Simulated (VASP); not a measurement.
# TiRh (Pm-3m) in VASP: notebook, part 2 of 2

VASP 6.6.1. The steps go on from the part before.

## 4. Relaxation of cell and atoms, r2SCAN, target pressure 10 GPa, at which the enthalpy is minimised

Contents of POSCAR:

```
TiRh
1.0
    3.0300000000      0.0000000000      0.0000000000
    0.0000000000      3.0300000000      0.0000000000
    0.0000000000      0.0000000000      3.0300000000
Ti Rh
1 1
Direct
    0.0000000000      0.0000000000      0.0000000000
    0.5000000000      0.5000000000      0.5000000000
```

Contents of INCAR.step1:

```
SYSTEM = TiRh
PREC     = Accurate       ! precision mode
ENCUT    = 600            ! plane-wave cutoff, eV
ISMEAR   = 1              ! smearing method
SIGMA    = 0.1            ! smearing width, eV
LREAL    = .False.        ! projectors in reciprocal space
LASPH    = .True.         ! aspherical terms in the spheres
NELM     = 60             ! most SCF steps
GGA      = PE             ! functional
ALGO     = Normal         ! electronic algorithm
EDIFF    = 1E-4           ! SCF threshold, eV
LWAVE    = .True.         ! write WAVECAR
LCHARG   = .False.        ! write CHGCAR
```

Contents of INCAR.step2:

```
SYSTEM = TiRh
PREC     = Accurate       ! precision mode
ENCUT    = 600            ! plane-wave cutoff, eV
EDIFF    = 1E-7           ! SCF threshold, eV
ISMEAR   = 1              ! smearing method
SIGMA    = 0.1            ! smearing width, eV
LREAL    = .False.        ! projectors in reciprocal space
LASPH    = .True.         ! aspherical terms in the spheres
NELM     = 60             ! most SCF steps
ALGO     = Normal         ! electronic algorithm
ISIF     = 3              ! what is computed and relaxed
LWAVE    = .False.        ! write WAVECAR
LCHARG   = .False.        ! write CHGCAR
METAGGA  = R2SCAN         ! meta-GGA
LMIXTAU  = .True.       
IBRION   = 2              ! ionic algorithm
NSW      = 60             ! ionic steps
EDIFFG   = -0.02          ! ionic threshold
PSTRESS  = 100.0        
ISTART   = 1
```

Contents of KPOINTS:

```
regular mesh
0
Gamma
  7 7 7
  0 0 0
```

Potentials or basis: VASP PAW PBE potentials, release 64 (Ti_sv, Rh_pv).

Launch:

```sh
cat potpaw_PBE.64/Ti_sv/POTCAR potpaw_PBE.64/Rh_pv/POTCAR > POTCAR
cp INCAR.step1 INCAR
mpirun -np 1 vasp_std > vasp.out
cp INCAR.step2 INCAR
mpirun -np 1 vasp_std > vasp.out
```

OUTCAR:

```text
SYSTEM = TiRh
   PREC = Accurate
   ENCUT = 600
   EDIFF = 1E-7
   ISMEAR = 1
   LREAL = .False.
   LASPH = .True.
   NELM = 60
   ISIF = 3
   METAGGA = R2SCAN
   IBRION = 2
   NSW = 60
   EDIFFG = -0.02
   PSTRESS = 100.0
   ISTART = 1

 ion  position               nearest neighbor table
   1  0.000  0.000  0.000-   2 2.62   2 2.62   2 2.62   2 2.62   2 2.62   2 2.62   2 2.62   2 2.62

   2  0.500  0.500  0.500-   1 2.62   1 2.62   1 2.62   1 2.62   1 2.62   1 2.62   1 2.62   1 2.62

  LATTYP: Found a simple cubic cell.
 ALAT       =     3.0300000000

  Lattice vectors:

 A1 = (   3.0300000000,   0.0000000000,   0.0000000000)
 A2 = (   0.0000000000,   3.0300000000,   0.0000000000)
 A3 = (   0.0000000000,   0.0000000000,   3.0300000000)

Analysis of symmetry for initial positions (statically):
=====================================================================
 Subroutine PRICEL returns:
 Original cell was already a primitive cell.

 Routine SETGRP: Setting up the symmetry group for a
 simple cubic supercell.

 Subroutine GETGRP returns: Found 48 space group operations
 (whereof 48 operations were pure point group operations)
 out of a pool of 48 trial point group operations.

The static configuration has the point symmetry O_h .

Analysis of symmetry for dynamics (positions and initial velocities):
=====================================================================
 Subroutine PRICEL returns:
 Original cell was already a primitive cell.

 Routine SETGRP: Setting up the symmetry group for a
 simple cubic supercell.

 Subroutine GETGRP returns: Found 48 space group operations
 (whereof 48 operations were pure point group operations)
 out of a pool of 48 trial point group operations.

The dynamic configuration has the point symmetry O_h .

[... 96 lines left out ...]
   NSW    =     60    number of steps for IOM
   IBRION =      2    ionic relax: 0-MD 1-quasi-New 2-CG
   NFREE  =      1    steps in history (QN), initial steepest desc. (CG)
   ISIF   =      3    stress and relaxation
   ISYM   =      2    0-nonsym 1-usesym 2-fastsym
   POTIM  = 0.5000    time-step for ionic-motion
   TEBEG  =    0.0;   TEEND  =   0.0 temperature during run
   PSTRESS=  100.0 pullay stress
   NELECT =      27.0000    total number of electrons
   NUPDOWN=      -1.0000    fix difference up-down
   EMIN   =  10.00;   EMAX   =-10.00  energy-range for DOS
   EFERMI =   0.00;   METHOD = LEGACY
   ISMEAR =     1;   SIGMA  =   0.10  broadening in eV -4-tet -1-fermi 0-gaus
   EFERMI_NEDOS =   21; number of points for ismear=-14 and -15
   IALGO  =     38    algorithm
   IMIX   =      4    mixing-type and parameters
     AMIX     =   0.40;   BMIX     =  1.00
     AMIX_MAG =   1.60;   BMIX_MAG =  1.00
  volume/ion in A,a.u.               =      13.91        93.86
  Fermi-wavevector in a.u.,A,eV,Ry     =   1.620890  3.063037 35.746360  2.627283
  Thomas-Fermi vector in A             =   2.714755
   LORBIT       =      0    0 simple, 1 ext, 2 COOP (PROOUT), +10 PAW based schemes
   METAGGA = R2SCAN    functional components
   LHFCALC =     F    Hartree Fock is set to
   AEXX    =    0.0000 exact exchange contribution
   IVDW    =     0    specifies the selected vdW correction
   LEPSILON=     F    determine dielectric tensor
   LRPA    =     F    only Hartree local field effects (RPA)
 conjugate gradient relaxation of ions
 non-spin polarized calculation
 Methfessel and Paxton  Order N= 1 SIGMA  =   0.10
  energy-cutoff  :      600.00
  volume of cell :       27.82
 maximum number of plane-waves:       940
   NGX = 13   NGY = 13   NGZ = 13

--------------------------------------- Ionic step        1  -------------------------------------------

 number of electron      27.0000000 magnetization

 Free energy of the ion-electron system (eV)
  ---------------------------------------------------
  ext. energy  EPLUGINS =         0.00000000
  ---------------------------------------------------
  free energy    TOTEN  =       -38.54784056 eV

  energy without entropy =      -38.54423931  energy(sigma->0) =      -38.54664014

------------------------ aborting loop because EDIFF is reached ----------------------------------------

  FORCE on cell =-STRESS in cart. coord.  units (eV):
  Direction    XX          YY          ZZ          XY          YZ          ZX
  --------------------------------------------------------------------------------------
  -------------------------------------------------------------------------------------
  Total        2.3953874      2.3953874      2.3953874     -0.0000000     -0.0000000      0.0000000
  in kB      137.9616722    137.9616722    137.9616722     -0.0000000     -0.0000000      0.0000000
  external PRESSURE =      37.9616722 kB  Pullay stress =     100.0000000 kB
[... 63 lines left out ...]
--------------------------------------- Ionic step        3  -------------------------------------------

 number of electron      27.0000008 magnetization

 Free energy of the ion-electron system (eV)
  ---------------------------------------------------
  ext. energy  EPLUGINS =         0.00000000
  ---------------------------------------------------
  free energy    TOTEN  =       -38.57973852 eV

  energy without entropy =      -38.57545721  energy(sigma->0) =      -38.57831142

 E-fermi :  11.8100     XC(G=0): -14.3069

 val. band max:       11.7827859265   @ k =   0.2857   0.1429   0.0000
 cond. band min:      11.8192124262   @ k =   0.4286   0.2857   0.2857
 fundamental gap:      0.0364264997
 Fermi energy:        11.8100468958

 k-point     1 :       0.0000    0.0000    0.0000
  band No.  band energies     occupation
      1     -48.1585      2.00000
      2     -36.7723      2.00000
      3     -36.7723      2.00000
      4     -36.7723      2.00000
      5     -23.2389      2.00000
      6     -23.2389      2.00000
[... 422 lines left out ...]
  energy  without entropy=      -38.5754572083  energy(sigma->0) =      -38.57831142

  enthalpy is  TOTEN    =       -36.8165536872 eV   P V=        1.7631848315

 reached required accuracy - stopping structural energy minimisation
```

Run time: 50 s. Hardware: 1 thread of Intel Xeon 6975P-C (Granite Rapids), shared host; peak memory 0.15 GiB.

What came out:

```yaml
Free_energy: -38.5797 eV
Relaxed_volume: 14.12 Å³/atom
Relaxed_cell: a = 3.046 Å, b = 3.046 Å, c = 3.046 Å, α = 90.00°, β = 90.00°, γ = 90.00°
Space_group_after_relaxing_to_0.05_Å: Pm-3m (No. 221)
Energy_change_on_relaxing_the_enthalpy_is_what_falls: -15.9 meV/atom
Ionic_steps: 3
Pressure_after_relaxing: 10.0 GPa
Band_gap_on_the_k_mesh: none (metal or under the smearing width)
```

The path:
```
step  energy change (eV)  largest force (eV/Å)  pressure (GPa)  volume (Å³)
   1              0.0000                0.0000           13.80        27.82
   2             -0.0677                0.0000            2.77        29.17
   3             -0.0319                0.0000            9.96        28.25
```

Final structure:
```cif
data_structure
_symmetry_space_group_name_H-M 'P 1'
_symmetry_Int_Tables_number 1
_cell_length_a 3.0456
_cell_length_b 3.0456
_cell_length_c 3.0456
_cell_angle_alpha 90.000
_cell_angle_beta 90.000
_cell_angle_gamma 90.000
_cell_volume 28.25
loop_
_atom_site_label
_atom_site_type_symbol
_atom_site_fract_x
_atom_site_fract_y
_atom_site_fract_z
_atom_site_occupancy
Ti1 Ti 0.00000 0.00000 0.00000 1
Rh1 Rh 0.50000 0.50000 0.50000 1
```

Caveat: the cell is relaxed towards a set pressure, so the enthalpy falls and the energy may rise; the PAW data sets were made with another functional, which shifts forces and pressure a little.

## 5. Relaxation of cell and atoms, r2SCAN, target pressure 20 GPa, at which the enthalpy is minimised

POSCAR is that of step 4.

Contents of INCAR.step1:

```
PREC     = Accurate       # precision mode
ENCUT    = 600            # plane-wave cutoff, eV
ISMEAR   = 1              # smearing method
SIGMA    = 0.1            # smearing width, eV
LREAL    = F              # projectors in reciprocal space
LASPH    = T              # aspherical terms in the spheres
NELM     = 60             # most SCF steps
GGA      = PE             # functional
ALGO     = Normal         # electronic algorithm
EDIFF    = 1E-4           # SCF threshold, eV
LWAVE    = T              # write WAVECAR
LCHARG   = F              # write CHGCAR
```

Contents of INCAR.step2:

```
PREC     = Accurate       # precision mode
ENCUT    = 600            # plane-wave cutoff, eV
EDIFF    = 1E-6           # SCF threshold, eV
ISMEAR   = 1              # smearing method
SIGMA    = 0.1            # smearing width, eV
LREAL    = F              # projectors in reciprocal space
LASPH    = T              # aspherical terms in the spheres
NELM     = 60             # most SCF steps
ALGO     = Normal         # electronic algorithm
ISIF     = 3              # what is computed and relaxed
LWAVE    = F              # write WAVECAR
LCHARG   = F              # write CHGCAR
METAGGA  = R2SCAN         # meta-GGA
LMIXTAU  = T            
IBRION   = 2              # ionic algorithm
NSW      = 60             # ionic steps
EDIFFG   = -0.02          # ionic threshold
PSTRESS  = 200.0        
ISTART   = 1
```

Contents of KPOINTS:

```
Automatic mesh
0
Gamma
  7 7 7
```

Launch:

```sh
cat potpaw_PBE.64/Ti_sv/POTCAR potpaw_PBE.64/Rh_pv/POTCAR > POTCAR
cp INCAR.step1 INCAR
mpirun -np 1 vasp_std > vasp.out
cp INCAR.step2 INCAR
mpirun -np 1 vasp_std > vasp.out
```

Wall time 46 s (1 thread of Intel Xeon 6975P-C (Granite Rapids), shared host); peak memory 0.15 GiB.

Results (log left out):

| Item | Value |
| --- | --- |
| Free energy | -38.4833 eV |
| Relaxed volume | 13.60 Å³/atom |
| Relaxed cell | a = 3.007 Å, b = 3.007 Å, c = 3.007 Å, α = 90.00°, β = 90.00°, γ = 90.00° |
| Space group after relaxing (to 0.05 Å) | Pm-3m (No. 221) |
| Energy change on relaxing (the enthalpy is what falls) | +32.3 meV/atom |
| Ionic steps | 3 |
| Pressure after relaxing | 19.9 GPa |
| Band gap on the k mesh | none (metal or under the smearing width) |

The path:
```
step  energy change (eV)  largest force (eV/Å)  pressure (GPa)  volume (Å³)
   1              0.0000                0.0000           13.78        27.82
   2              0.3320                0.0000           38.14        25.70
   3              0.0646                0.0000           19.86        27.20
```

Final structure:
```
CELL_PARAMETERS angstrom
3.00743 0.00000 0.00000
0.00000 3.00743 0.00000
0.00000 0.00000 3.00743
ATOMIC_POSITIONS crystal
Ti 0.00000 0.00000 0.00000
Rh 0.50000 0.50000 0.50000
```

Levels at points of the mesh, in eV from the Fermi level:
```tsv
k point	band 10	band 11	band 12	band 13	band 14	band 15	band 16	band 17
(0.00, 0.00, 0.00)	-6.39	-2.95	-2.95	-2.95	0.86	0.86	2.86	2.86
```

Caveat: the cell is relaxed towards a set pressure, so the enthalpy falls and the energy may rise; the PAW data sets were made with another functional, which shifts forces and pressure a little.

## 6. Overview

```tsv
cell	target pressure	gap on the mesh (eV)	pressure (GPa)
relaxed	-	none	-0.1
relaxed to 5 GPa	5 GPa	none	4.8
relaxed to 10 GPa	10 GPa	none	10.0
relaxed to 20 GPa	20 GPa	none	19.9
```

Alike in all rows: task relaxation of cell and atoms; level r2SCAN; potentials or basis VASP PAW PBE potentials, release 64 (Ti_sv, Rh_pv); no spin polarisation; k mesh 7 × 7 × 7; cutoff (eV) 600; smearing methfessel-paxton 0.1 eV.

Caveats: the PAW data sets were made with another functional, which shifts forces and pressure a little; the cell is relaxed towards a set pressure, so the enthalpy falls and the energy may rise (some runs).

Absolute energies hang on the potentials; compare differences alone.
